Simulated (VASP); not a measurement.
Level of theory: PBEsol GGA, VASP's PBE PAW potentials (set 64) (plane waves; VASP 6.6.1).

The input files of a VASP run:

**POSCAR**
```
MnO
1
    0.0000000000     2.1809890000     2.1809890000
    2.1809890000     0.0000000000     2.1809890000
    2.1809890000     2.1809890000     0.0000000000
Mn O
1 1
Direct
  0.0000000000   0.0000000000   0.0000000000
  0.5000000000   0.5000000000   0.5000000000
```

File KPOINTS:
```
Automatic mesh
0
Gamma
7 7 7
0.5 0.5 0.5
```

### INCAR
```
# general
SYSTEM  = MnO
PREC    = Accurate
ENCUT   = 400
LREAL   = F
LASPH   = T
NBANDS  = 18

# electronic loop
EDIFF   = 1E-6
NELM    = 100
ALGO    = Normal
LMAXMIX = 4

# smearing
ISMEAR  = -1
SIGMA   = 0.1

# functional
GGA     = PS

# spin
ISPIN   = 2

# ions
ISIF    = 2

# output
LWAVE   = F
LCHARG  = F
LORBIT  = 11
```

POTCAR, in this order: Mn_pv O (PBE.64 set). Program: vasp_std. The INCAR's line for the spin-polarised start is left out here.

What VASP printed:

OUTCAR:
```
 ion  position               nearest neighbor table
   1  0.000  0.000  0.000-   2 2.18   2 2.18   2 2.18   2 2.18   2 2.18   2 2.18
   2  0.500  0.500  0.500-   1 2.18   1 2.18   1 2.18   1 2.18   1 2.18   1 2.18
  LATTYP: Found a face centered cubic cell.
 ALAT       =     4.3619780000
 Subroutine PRICEL returns:
 Original cell was already a primitive cell.
 Subroutine GETGRP returns: Found 48 space group operations
The static configuration has the point symmetry O_h .
The dynamic configuration has the point symmetry O_h .
The overall configuration has the point symmetry O_h .
 Subroutine INISYM returns: Found 48 space group operations
 Subroutine IBZKPT returns following result:
 Found     44 irreducible k-points:

 Following reciprocal coordinates:
            Coordinates               Weight
  0.071429  0.071429  0.071429      8.000000
  0.214286  0.071429  0.071429     24.000000
  0.357143  0.071429  0.071429     24.000000
  0.500000  0.071429  0.071429     24.000000
 -0.357143  0.071429  0.071429     24.000000
 -0.214286  0.071429  0.071429     24.000000
 -0.071429  0.071429  0.071429     24.000000
  0.214286  0.214286  0.071429     24.000000
  0.357143  0.214286  0.071429     48.000000
  0.500000  0.214286  0.071429     48.000000
 -0.357143  0.214286  0.071429     48.000000
 -0.214286  0.214286  0.071429     48.000000
 -0.071429  0.214286  0.071429     48.000000
  0.357143  0.357143  0.071429     24.000000
  0.500000  0.357143  0.071429     48.000000
 -0.357143  0.357143  0.071429     48.000000
 -0.214286  0.357143  0.071429     48.000000
 -0.071429  0.357143  0.071429     48.000000
  0.500000  0.500000  0.071429     24.000000
 -0.357143  0.500000  0.071429     48.000000
 -0.214286  0.500000  0.071429     48.000000
 -0.071429  0.500000  0.071429     24.000000
 -0.357143 -0.357143  0.071429     24.000000
...
```

OSZICAR:
```
       N       E                     dE             d eps       ncg     rms          rms(c)
DAV:   1     0.138153795801E+03    0.13815E+03   -0.92306E+03  3250   0.106E+03
DAV:   2    -0.132623400033E+02   -0.15142E+03   -0.14219E+03  3338   0.310E+02
DAV:   3    -0.193526032937E+02   -0.60903E+01   -0.60432E+01  3424   0.693E+01
DAV:   4    -0.193952960570E+02   -0.42693E-01   -0.42686E-01  3390   0.603E+00
DAV:   5    -0.193957180612E+02   -0.42200E-03   -0.42200E-03  3398   0.593E-01    0.141E+01
DAV:   6    -0.175777703597E+02    0.18179E+01   -0.97222E+00  3994   0.382E+01    0.129E+01
DAV:   7    -0.172883805586E+02    0.28939E+00   -0.12554E+00  3426   0.176E+01    0.806E+00
DAV:   8    -0.172881322949E+02    0.24826E-03   -0.12181E-01  3322   0.268E+00    0.478E+00
DAV:   9    -0.172690278196E+02    0.19104E-01   -0.29947E-02  3620   0.210E+00    0.127E+00
DAV:  10    -0.172745712357E+02   -0.55434E-02   -0.61487E-03  3280   0.994E-01    0.210E-01
DAV:  11    -0.172745232290E+02    0.48007E-04   -0.11065E-03  3448   0.310E-01    0.115E-01
DAV:  12    -0.172745803992E+02   -0.57170E-04   -0.49751E-05  3462   0.934E-02    0.303E-02
DAV:  13    -0.172745820208E+02   -0.16216E-05   -0.66628E-06  3422   0.222E-02    0.269E-02
DAV:  14    -0.172745861962E+02   -0.41754E-05   -0.60541E-06  3266   0.202E-02    0.699E-03
DAV:  15    -0.172745858735E+02    0.32268E-06   -0.53206E-07  1688   0.712E-03
   1 F= -.17274586E+02 E0= -.17256957E+02  d E =-.352585E-01  mag=     4.5500
```

OUTCAR:
```
------------------------ aborting loop because EDIFF is reached ----------------------------------------
  FORCE on cell =-STRESS in cart. coord.  units (eV):
  Direction    XX          YY          ZZ          XY          YZ          ZX
  --------------------------------------------------------------------------------------
  Total       -1.0013163     -1.0013163     -1.0013163     -0.0000000     -0.0000000     -0.0000000
  in kB      -77.3199291    -77.3199291    -77.3199291     -0.0000000     -0.0000000     -0.0000000
  external PRESSURE =     -77.3199291 kB  Pullay stress =       0.0000000 kB
  volume of cell :       20.75
      direct lattice vectors                 reciprocal lattice vectors
     0.000000000  2.180989000  2.180989000    -0.229253793  0.229253793  0.229253793
     2.180989000  0.000000000  2.180989000     0.229253793 -0.229253793  0.229253793
     2.180989000  2.180989000  0.000000000     0.229253793  0.229253793 -0.229253793
 POSITION                                       TOTAL-FORCE (eV/Angst)
 -----------------------------------------------------------------------------------
      0.00000      0.00000      0.00000        -0.000000      0.000000     -0.000000
      2.18099      2.18099      2.18099         0.000000      0.000000      0.000000
 -----------------------------------------------------------------------------------
    total drift:                                0.000000     -0.000000      0.000000
  FREE ENERGIE OF THE ION-ELECTRON SYSTEM (eV)
  ---------------------------------------------------
  free  energy   TOTEN  =       -17.2745858735 eV

  energy  without entropy=      -17.2393274176  energy(sigma->0) =      -17.25695665

 total charge

# of ion       s       p       d       tot
------------------------------------------
    1        0.215   6.199   5.010  11.424
    2        1.583   3.424   0.000   5.007
--------------------------------------------------
tot          1.798   9.622   5.010  16.430

 magnetization (x)

# of ion       s       p       d       tot
------------------------------------------
    1        0.033   0.026   4.094   4.153
    2        0.032   0.152   0.000   0.184
--------------------------------------------------
tot          0.064   0.178   4.094   4.336
```
(Selected blocks of OUTCAR.)

At this cut-off the stress carries a Pulay error, which pulls relaxed volumes low. The run has a spin-polarised start. The run is ferromagnetic: with one Mn per cell it can't hold the antiferromagnetic order of MnO's ground state.

The structure is a computed database's rock-salt MnO entry with its cell scaled, so the stress isn't that of the entry's own cell; how it stands against other phases isn't given here. The cell was not relaxed at this level. The k-mesh is coarse (spacing up to 0.36 per Å, 2π included), so the numbers may not be converged in it. The run is one of a series of settings (NBANDS = 18 against the base run), some of them coarse on purpose.
